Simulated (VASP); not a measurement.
A convergence study with VASP on CaF2 (fluorite): one setting is varied, all else stays as given below, so the limit is that of these other settings. The cell's lengths are 1 % over those of the tabulated start and one atom is moved, so it is off equilibrium.

```xyz
3
Lattice="0.0000 2.7573 2.7573 2.7573 0.0000 2.7573 2.7573 2.7573 0.0000" Properties=species:S:1:pos:R:3 pbc="T T T"
Ca     0.0000     0.0000     0.0000
F      1.3786     1.3786     1.3786
F      4.1965     4.1360     4.1360
```

Calculation: PBEsol GGA, VASP's PBE PAW potentials (set 64) (plane waves; VASP). The tightest run used: 1000 eV cut-off, 8×8×8 Γ-centred mesh, Gaussian smearing of 0.050 eV, potentials Ca_sv F.

Gaps are read on the run's mesh, which can miss a band edge.

| setting | E (eV/atom) | pressure (GPa) | largest force (eV/Å) | gap on the mesh (eV) | plane waves |
|---|---|---|---|---|---|
| ENCUT = 250 | -6.1700 | -136.02 | 0.308 | 7.381 | 388 |
| ENCUT = 300 | -6.0591 | -64.59 | 0.184 | 6.980 | 531 |
| ENCUT = 350 | -5.9883 | -28.50 | 0.246 | 7.006 | 636 |
| ENCUT = 400 | -5.9699 | -12.13 | 0.247 | 6.949 | 778 |
| ENCUT = 450 | -5.9595 | -5.86 | 0.239 | 6.928 | 934 |

Question: These are the cheaper rows. Estimate the results at ENCUT = 1000, and how far the last row shown lies from them.

Answer: 
```
quantity              tightest run  last row shown is off by
--------------------  ------------  ------------------------
E (eV/atom)                -5.9604                    0.0010
pressure (GPa)               -3.42                     -2.44
largest force (eV/Å)         0.238                     0.000
gap on the mesh (eV)         6.925                     0.003
```

The compound is CaF2 in the fluorite structure. The cell was not relaxed at this level, atoms are displaced from their ideal sites.
